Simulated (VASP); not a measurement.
# Si in VASP: notebook

Si is run at these levels: PBE; tasks: single point.

Everything below comes from runs of VASP 6.6.1. Logs are shortened: lines on timing, memory, paths and dates and some standing lists are left out, and cuts for length are marked.

### 1 The cell of the first run

The cell holds a disordered packing, 24 atoms: a = 7.719 Å, b = 7.787 Å, c = 7.532 Å, α = 86.04°, β = 89.99°, γ = 90.66°.

### 2 Single point, PBE

File INCAR:

```
PREC = Accurate
ENCUT = 520
EDIFF = 1E-6
ISMEAR = -1
SIGMA = 0.05
LREAL = Auto
LASPH = T
NELM = 60
ALGO = Normal
ISIF = 2
LWAVE = F
LCHARG = T
GGA = PE
LELF = T
LVHAR = T
NBANDS = 66
ISYM = 0
```

File KPOINTS:

```
Automatic mesh
0
Gamma
  1 1 1
  0.25 0.25 0.25
```

File POSCAR:

```
Si
1.0
    7.7190500000     -0.0443600000      0.0013740000
   -0.0443600000      7.7822710000      0.2647900000
    0.0013740000      0.2647900000      7.5276290000
Si
24
Direct
    0.8992150137      0.7711266009      0.1510366499
    0.1000299196      0.3716173697      0.7496327191
    0.1731736265      0.7919149772      0.8038333043
    0.4300493043      0.9279087192      0.2889001520
    0.7914038606      0.5937965668      0.6461757372
    0.2175750130      0.4501697487      0.1369184911
    0.4316429925      0.1564122516      0.6117948324
    0.7985528182      0.1299725327      0.0549126905
    0.0518155117      0.6093843061      0.3557223576
    0.5012800228      0.5269765893      0.6027083840
    0.5104744977      0.5965924333      0.1744312715
    0.5989287748      0.3280571592      0.3554996954
    0.2857341725      0.7369993371      0.4977627546
    0.6583610957      0.3893078594      0.0207282511
    0.0577883501     -0.0005906958      0.0019164081
    0.1161511289      0.1285305496      0.5205555168
    0.9212598373      0.5413585257      0.9278875015
    0.8916161262      0.3810563820      0.4717627556
    0.6669877157      0.9983826328      0.7931053485
    0.7320999136      0.9531560005      0.3203506599
    0.4462865440      0.8383288006      0.9833466446
    0.2196474103      0.1518049905      0.2254200839
    0.8951220033      0.8966424524      0.6095776170
    0.3912352588      0.3319397222      0.8641350582
```

Potentials or basis: VASP PAW PBE potentials, release 64 (Si).

Run with:

```sh
$ cat potpaw_PBE.64/Si/POTCAR > POTCAR
$ mpirun -np 1 vasp_std > vasp.out
```

OUTCAR:

```text
PREC = Accurate
   ENCUT = 520
   EDIFF = 1E-6
   ISMEAR = -1
   LREAL = Auto
   LASPH = T
   NELM = 60
   ISIF = 2
   GGA = PE
   ISYM = 0

 ion  position               nearest neighbor table
   1  0.899  0.771  0.151-   9 2.26  20 2.36  15 2.37  17 2.55   8 2.95
   2  0.100  0.372  0.750-  17 2.40  24 2.42  18 2.64  16 2.65   5 3.03
   3  0.173  0.792  0.804-  15 2.45  13 2.53  21 2.54  23 2.70  17 2.85
   4  0.430  0.928  0.289-  20 2.35  13 2.36  22 2.42  21 2.45  11 2.85   7 3.11
   5  0.791  0.594  0.646-  10 2.32  18 2.32  17 2.36  23 2.48   9 2.97   2 3.03
   6  0.218  0.450  0.137-  22 2.37   9 2.49  11 2.55  24 2.67  17 2.85
   7  0.432  0.156  0.612-  24 2.44  16 2.54  19 2.55  12 2.60  10 2.93   4 3.11
   8  0.799  0.130  0.055-  14 2.30  15 2.30  20 2.40  19 2.50   1 2.95
   9  0.052  0.609  0.356-   1 2.26  18 2.28  13 2.35   6 2.49   5 2.97
  10  0.501  0.527  0.603-   5 2.32  13 2.44  24 2.54  12 2.62   7 2.93
  11  0.510  0.597  0.174-  21 2.35  14 2.36  12 2.52   6 2.55   4 2.85
  12  0.599  0.328  0.355-  18 2.46  11 2.52  14 2.57   7 2.60  10 2.62  20 3.13
  13  0.286  0.737  0.498-   9 2.35   4 2.36  10 2.44   3 2.53
  14  0.658  0.389  0.021-   8 2.30  11 2.36  17 2.42  24 2.43  12 2.57
  15  0.058  0.999  0.002-   8 2.30   1 2.37   3 2.45  22 2.46
  16  0.116  0.129  0.521-  22 2.36  23 2.53   7 2.54  18 2.64   2 2.65
  17  0.921  0.541  0.928-   5 2.36   2 2.40  14 2.42   1 2.55   6 2.85   3 2.85
  18  0.892  0.381  0.472-   9 2.28   5 2.32  12 2.46   2 2.64  16 2.64
  19  0.667  0.998  0.793-  23 2.41  21 2.49   8 2.50   7 2.55
  20  0.732  0.953  0.320-   4 2.35   1 2.36   8 2.40  23 2.53  12 3.13
  21  0.446  0.838  0.983-  11 2.35   4 2.45  19 2.49   3 2.54
  22  0.220  0.152  0.225-  16 2.36   6 2.37   4 2.42  15 2.46
  23  0.895  0.897  0.610-  19 2.41   5 2.48  16 2.53  20 2.53   3 2.70
  24  0.391  0.332  0.864-   2 2.42  14 2.43   7 2.44  10 2.54   6 2.67

IMPORTANT INFORMATION: All symmetrisations will be switched off!
NOSYMM: (Re-)initialisation of all symmetry stuff for point group C_1.

----------------------------------------------------------------------------------------

                                     Primitive cell

  volume of cell :     451.6417

  direct lattice vectors                    reciprocal lattice vectors
     7.719050000 -0.044360000  0.001374000     0.129553883  0.000740165 -0.000049683
    -0.044360000  7.782271000  0.264790000     0.000740165  0.128655400 -0.004525685
     0.001374000  0.264790000  7.527629000    -0.000049683 -0.004525685  0.133003157

  length of vectors
     7.719177586  7.786900762  7.532284779     0.129556007  0.128737103  0.133080142

  position of ions in fractional coordinates (direct lattice)
     0.899215014  0.771126601  0.151036650
     0.100029920  0.371617370  0.749632719
     0.173173627  0.791914977  0.803833304
     0.430049304  0.927908719  0.288900152
     0.791403861  0.593796567  0.646175737
     0.217575013  0.450169749  0.136918491
[... 16 lines left out ...]
     0.895122003  0.896642452  0.609577617
     0.391235259  0.331939722  0.864135058

  ion indices of the primitive-cell ions
   primitive index   ion index
                 1           1
                 2           2
                 3           3
                 4           4
                 5           5
                 6           6
[... 16 lines left out ...]
                23          23
                24          24

----------------------------------------------------------------------------------------

 KPOINTS: Automatic mesh

Automatic generation of k-mesh.
 Grid dimensions read from file:
 generate k-points for:    1    1    1

 Generating k-lattice:

  Cartesian coordinates                     Fractional coordinates (reciprocal lattice)
     0.129553883  0.000740165 -0.000049683     1.000000000 -0.000000000  0.000000000
     0.000740165  0.128655400 -0.004525685     0.000000000  1.000000000  0.000000000
    -0.000049683 -0.004525685  0.133003157    -0.000000000 -0.000000000  1.000000000

  Length of vectors
     0.129556007  0.128737103  0.133080142

  Shift w.r.t. Gamma in fractional coordinates (k-lattice)
     0.250000000  0.250000000  0.250000000

 Subroutine IBZKPT returns following result:
 ===========================================

 Found      1 irreducible k-points:

 Following reciprocal coordinates:
            Coordinates               Weight
  0.250000  0.250000  0.250000      2.000000
   k-points           NKPTS =      1   k-points in BZ     NKDIM =      1   number of bands    NBANDS=     66
   number of dos      NEDOS =    301   number of ions     NIONS =     24
   total plane-waves  NPLWV = 201600
   dimension x,y,z NGX =    60 NGY =   60 NGZ =   56
   dimension x,y,z NGXF=   120 NGYF=  120 NGZF=  112
   ions per type =              24
   NGX,Y,Z   is equivalent  to a cutoff of  12.92, 12.81, 12.36 a.u.
   NGXF,Y,Z  is equivalent  to a cutoff of  25.84, 25.62, 24.72 a.u.
 SYSTEM =  unknown system
   PREC   = accura    normal or accurate (medium, high low for compatibility)
   ISTART =      0    job   : 0-new  1-cont  2-samecut
   ICHARG =      2    charge: 1-file 2-atom 10-const
   ISPIN  =      1    spin polarized calculation?
   LNONCOLLINEAR =      F non collinear calculations
   LSORBIT =      F    spin-orbit coupling
   LASPH  =      T    aspherical Exc in radial PAW
   ENCUT  =  520.0 eV  38.22 Ry    6.18 a.u.  14.35 14.48 14.01*2*pi/ulx,y,z
   NELM   =     60;   NELMIN=  2; NELMDL= -5     # of ELM steps
   EDIFF  = 0.1E-05   stopping-criterion for ELM
   LREAL  =      T    real-space projection
   EDIFFG = 0.1E-04   stopping-criterion for IOM
   NSW    =      0    number of steps for IOM
   IBRION =     -1    ionic relax: 0-MD 1-quasi-New 2-CG
   NFREE  =      0    steps in history (QN), initial steepest desc. (CG)
   ISIF   =      2    stress and relaxation
   ISYM   =      0    0-nonsym 1-usesym 2-fastsym
   POTIM  = 0.5000    time-step for ionic-motion
   TEBEG  =    0.0;   TEEND  =   0.0 temperature during run
   PSTRESS=    0.0 pullay stress
   NELECT =      96.0000    total number of electrons
   NUPDOWN=      -1.0000    fix difference up-down
   EMIN   =  10.00;   EMAX   =-10.00  energy-range for DOS
   EFERMI =   0.00;   METHOD = LEGACY
   ISMEAR =    -1;   SIGMA  =   0.05  broadening in eV -4-tet -1-fermi 0-gaus
   EFERMI_NEDOS =   21; number of points for ismear=-14 and -15
   IALGO  =     38    algorithm
   IMIX   =      4    mixing-type and parameters
     AMIX     =   0.40;   BMIX     =  1.00
     AMIX_MAG =   1.60;   BMIX_MAG =  1.00
  volume/ion in A,a.u.               =      18.82       126.99
  Fermi-wavevector in a.u.,A,eV,Ry     =   0.977014  1.846288 12.987515  0.954555
  Thomas-Fermi vector in A             =   2.107678
   LORBIT       =      0    0 simple, 1 ext, 2 COOP (PROOUT), +10 PAW based schemes
   GGA     = PE    functional components
   LHFCALC =     F    Hartree Fock is set to
   AEXX    =    0.0000 exact exchange contribution
   IVDW    =     0    specifies the selected vdW correction
   LEPSILON=     F    determine dielectric tensor
   LRPA    =     F    only Hartree local field effects (RPA)
 non-spin polarized calculation
  energy-cutoff  :      520.00
  volume of cell :      451.64
 maximum number of plane-waves:     12172
 NGX is ok and might be reduce to    60
   NGX = 29   NGY = 29   NGZ = 29

 number of electron      96.0000000 magnetization

 Free energy of the ion-electron system (eV)
  ---------------------------------------------------
  ext. energy  EPLUGINS =         0.00000000
  ---------------------------------------------------
  free energy    TOTEN  =      -120.98057704 eV

  energy without entropy =     -120.95826873  energy(sigma->0) =     -120.96942288

 E-fermi :   6.7171     XC(G=0):  -9.8682

 val. band max:        6.5307559093   @ k =   0.2500   0.2500   0.2500
 cond. band min:       6.9034492341   @ k =   0.2500   0.2500   0.2500
 fundamental gap:      0.3726933248
 Fermi energy:         6.7171185977

 k-point     1 :       0.2500    0.2500    0.2500
  band No.  band energies     occupation
      1      -5.4969      2.00000
      2      -4.5315      2.00000
      3      -4.4189      2.00000
      4      -4.1511      2.00000
      5      -3.4868      2.00000
      6      -3.3391      2.00000
[... 52 lines left out ...]
     59       8.7903      0.00000
     60       8.8857      0.00000
 [bands above 60 left out]

------------------------ aborting loop because EDIFF is reached ----------------------------------------

  FORCE on cell =-STRESS in cart. coord.  units (eV):
  Direction    XX          YY          ZZ          XY          YZ          ZX
  --------------------------------------------------------------------------------------
  -------------------------------------------------------------------------------------
  Total        4.5753620     -2.0716730    -15.2273116     -6.2204964     -2.1966497      0.6272043
  in kB       16.2308780     -7.3491610    -54.0181605    -22.0669140     -7.7925099      2.2249773
  external PRESSURE =     -15.0454812 kB  Pullay stress =       0.0000000 kB

 VOLUME and BASIS-vectors are now :
 -----------------------------------------------------------------------------
  energy-cutoff  :      520.00
  volume of cell :      451.64
      direct lattice vectors                 reciprocal lattice vectors
     7.719050000 -0.044360000  0.001374000     0.129553883  0.000740165 -0.000049683
    -0.044360000  7.782271000  0.264790000     0.000740165  0.128655400 -0.004525685
     0.001374000  0.264790000  7.527629000    -0.000049683 -0.004525685  0.133003157

 POSITION                                       TOTAL-FORCE (eV/Angst)
 -----------------------------------------------------------------------------------
      6.90709      6.00122      1.34237        -0.473203     -0.217203     -0.827447
      0.75668      3.08608      5.74150        -0.039755     -0.207276     -0.069887
      1.30271      6.36806      6.26089        -0.002275      0.036110     -0.308843
      3.27881      7.27866      2.42102        -0.243141      0.090184     -0.196015
      6.08343      4.75708      5.02249         0.124191      0.599908      0.193523
      1.65969      3.52995      1.15017         0.603195      0.382596     -0.032295
[... 16 lines left out ...]
      6.87055      7.09962      4.82733         0.130835     -0.044437     -0.127435
      3.00643      2.79470      6.59332        -0.094773      0.591599     -0.223001
 -----------------------------------------------------------------------------------
    total drift:                                0.002716      0.000166     -0.006667

  FREE ENERGIE OF THE ION-ELECTRON SYSTEM (eV)
  ---------------------------------------------------
  free  energy   TOTEN  =      -120.9805770405 eV

  energy  without entropy=     -120.9582687262  energy(sigma->0) =     -120.96942288
```

Run time: 2 min. Hardware: 1 thread of Intel Xeon 8259CL, shared host; peak memory 0.41 GiB.

Results:

```
Free energy   : -120.9806 eV
Pressure      : -1.5 GPa
Largest force : 1.073 eV/Å
```

Forces on the atoms (eV/Å):
```
Si  -0.473 -0.217 -0.827
Si  -0.040 -0.207 -0.070
Si  -0.002  0.036 -0.309
Si  -0.243  0.090 -0.196
Si   0.124  0.600  0.194
Si   0.603  0.383 -0.032
Si   0.531 -0.186  0.025
Si  -0.545 -0.370  0.139
Si   0.816 -0.343 -0.488
Si  -0.764 -0.118  0.046
Si  -0.423 -0.669 -0.094
Si  -0.041  0.142  0.255
Si   0.637 -0.100  0.859
Si  -0.080  0.124  0.409
Si   0.832  0.458 -0.051
Si  -0.481  0.241  0.433
Si   0.152  0.394  0.647
Si   0.201 -0.958 -0.119
Si  -0.627 -0.071  0.203
Si  -0.163  0.219  0.098
Si   0.036  0.286 -0.684
Si  -0.085 -0.281 -0.085
Si   0.131 -0.044 -0.127
Si  -0.095  0.592 -0.223
```

Caveat: the k points lie up to 0.84 Å⁻¹ apart; the atoms stand as in a frame of molecular dynamics.

### 3 Single point, PBE

File INCAR:

```
SYSTEM = Si
ALGO = Normal
EDIFF = 1E-7
ENCUT = 520
GGA = PE
ISIF = 2
ISMEAR = -1
ISYM = 0
LASPH = .True.
LCHARG = .False.
LREAL = Auto
LWAVE = .False.
NBANDS = 66
NELM = 100
PREC = Accurate
SIGMA = 0.05
```

KPOINTS is that of step 2.

File POSCAR:

```
Si
1.0
    7.7190500000     -0.0443600000      0.0013740000
   -0.0443600000      7.7822710000      0.2647900000
    0.0013740000      0.2647900000      7.5276290000
Si
24
Direct
    0.9099423733      0.7915043210      0.1298799808
    0.1064456928      0.3476553619      0.7630034743
    0.1496858416      0.7754379073      0.7816085421
    0.4201304225      0.9224549581      0.2979361619
    0.8227278085      0.5969716495      0.6386987787
    0.2241063529      0.4277831239      0.1094005011
    0.4546586705      0.1306259945      0.5891981183
    0.7797994207      0.1099043118      0.0361258496
    0.0851226052      0.5972793755      0.3003401783
    0.5146555836      0.5324281579      0.5941270766
    0.4774204020      0.5977098954      0.1407983073
    0.6128709756      0.3226714615      0.3602636021
    0.2833283505      0.7216059703      0.5027200015
    0.6684406318      0.3936143083      0.0509981868
    0.0588072171      0.0170565819     -0.0358217991
    0.1119546231      0.1654698988      0.5181302638
    0.9298127147      0.5436374482      0.9344406688
    0.9013804455      0.3875958420      0.4519821580
    0.6604660592      0.9658328841      0.8004457486
    0.7342839931      0.9538078568      0.3260984716
    0.4168265565      0.8717696350      0.9808371798
    0.2066462493      0.1436527414      0.2188536734
    0.8948729774      0.9100267324      0.5949994967
    0.4070748441      0.3317219273      0.8450579897
```

Potentials or basis: VASP PAW PBE potentials, release 64 (Si).

Run with:

```sh
$ cat potpaw_PBE.64/Si/POTCAR > POTCAR
$ mpirun -np 1 vasp_std > vasp.out
```

OUTCAR:

```text
SYSTEM = Si
   EDIFF = 1E-7
   ENCUT = 520
   GGA = PE
   ISIF = 2
   ISMEAR = -1
   ISYM = 0
   LASPH = .True.
   LREAL = Auto
   NELM = 100
   PREC = Accurate

 ion  position               nearest neighbor table
   1  0.910  0.792  0.130-   9 2.35  15 2.37  20 2.43  17 2.51   8 2.73
   2  0.106  0.348  0.763-  24 2.40  16 2.40  17 2.48  18 2.83   6 2.87  15 2.92   5 3.05
   3  0.150  0.775  0.782-  13 2.40  15 2.51  23 2.61  17 2.67  21 2.68   5 3.10
   4  0.420  0.922  0.298-  13 2.36  22 2.44  20 2.45  21 2.45   7 2.83  11 2.90
   5  0.823  0.597  0.639-  18 2.31  17 2.39  10 2.45  23 2.49   2 3.05   3 3.10
   6  0.224  0.428  0.109-   9 2.29  22 2.31  11 2.37  24 2.60  17 2.76   2 2.87
[... 262 lines left out ...]
  in kB       12.6186429    -14.2232763    -45.4651946    -14.3800271     -0.2761617     -2.2708627
  external PRESSURE =     -15.6899427 kB  Pullay stress =       0.0000000 kB

 VOLUME and BASIS-vectors are now :
 -----------------------------------------------------------------------------
  energy-cutoff  :      520.00
  volume of cell :      451.64
      direct lattice vectors                 reciprocal lattice vectors
     7.719050000 -0.044360000  0.001374000     0.129553883  0.000740165 -0.000049683
    -0.044360000  7.782271000  0.264790000     0.000740165  0.128655400 -0.004525685
     0.001374000  0.264790000  7.527629000    -0.000049683 -0.004525685  0.133003157

 POSITION                                       TOTAL-FORCE (eV/Angst)
 -----------------------------------------------------------------------------------
      6.98896      6.15373      1.18852        -0.171310     -0.459745      0.081039
      0.80729      2.90286      5.83581        -0.131458      0.115337      0.382639
      1.12211      6.23499      6.08919        -0.180382      0.412974      0.409430
      3.20250      7.23905      2.48759         0.538501      0.151469      0.268276
      6.32507      4.77842      4.96709        -0.862313      0.518371      0.267571
      1.71106      3.34815      0.93711         0.299006      0.016958     -0.569831
[... 16 lines left out ...]
      6.86802      7.19993      4.72113         0.707658     -0.244646      0.692152
      3.12868      2.78725      6.44968         0.611355      0.265750     -0.559301
 -----------------------------------------------------------------------------------
    total drift:                                0.004683      0.001118     -0.000257

  FREE ENERGIE OF THE ION-ELECTRON SYSTEM (eV)
  ---------------------------------------------------
  free  energy   TOTEN  =      -121.0417032777 eV

  energy  without entropy=     -121.0343952074  energy(sigma->0) =     -121.03804924
```

stdout:

```text
POSCAR found type information on POSCAR Si
 POSCAR found :  1 types and      24 ions
 scaLAPACK will be used
 LDA part: xc-table for (Slater+PW92), standard interpolation
 POSCAR, INCAR and KPOINTS ok, starting setup
 FFT: planning ... GRIDC
 FFT: planning ... GRID_SOFT
 FFT: planning ... GRID
 WAVECAR not read
 entering main loop
```

Run time: 1.9 min. Hardware: 1 thread of Intel Xeon 8259CL, shared host; peak memory 0.41 GiB.

Results:

```yaml
Free_energy: -121.0417 eV
Pressure: -1.6 GPa
Largest_force: 1.154 eV/Å
```

Forces in eV/Å, atoms in the order of the input:
```
Si  -0.171 -0.460  0.081
Si  -0.131  0.115  0.383
Si  -0.180  0.413  0.409
Si   0.539  0.151  0.268
Si  -0.862  0.518  0.268
Si   0.299  0.017 -0.570
Si   0.037  0.018  0.327
Si   0.037  0.642  0.536
Si  -0.591  0.395  0.615
Si   0.178 -0.277  0.100
Si   0.180  0.424 -0.118
Si  -0.386  0.244  0.433
Si   0.620 -0.301 -0.120
Si  -0.048 -0.595 -0.278
Si   0.586  0.490  0.184
Si  -0.271 -0.783 -0.041
Si   0.021  0.172 -0.244
Si   0.344  0.048 -0.275
Si  -0.577  0.153 -0.864
Si  -0.696  0.019 -0.920
Si  -0.261 -0.819 -0.493
Si   0.016 -0.607  0.187
Si   0.708 -0.245  0.692
Si   0.611  0.266 -0.559
```

Caveat: the k points lie up to 0.84 Å⁻¹ apart; the atoms stand as in a frame of molecular dynamics.

(Part 1 of 2 ends here.)
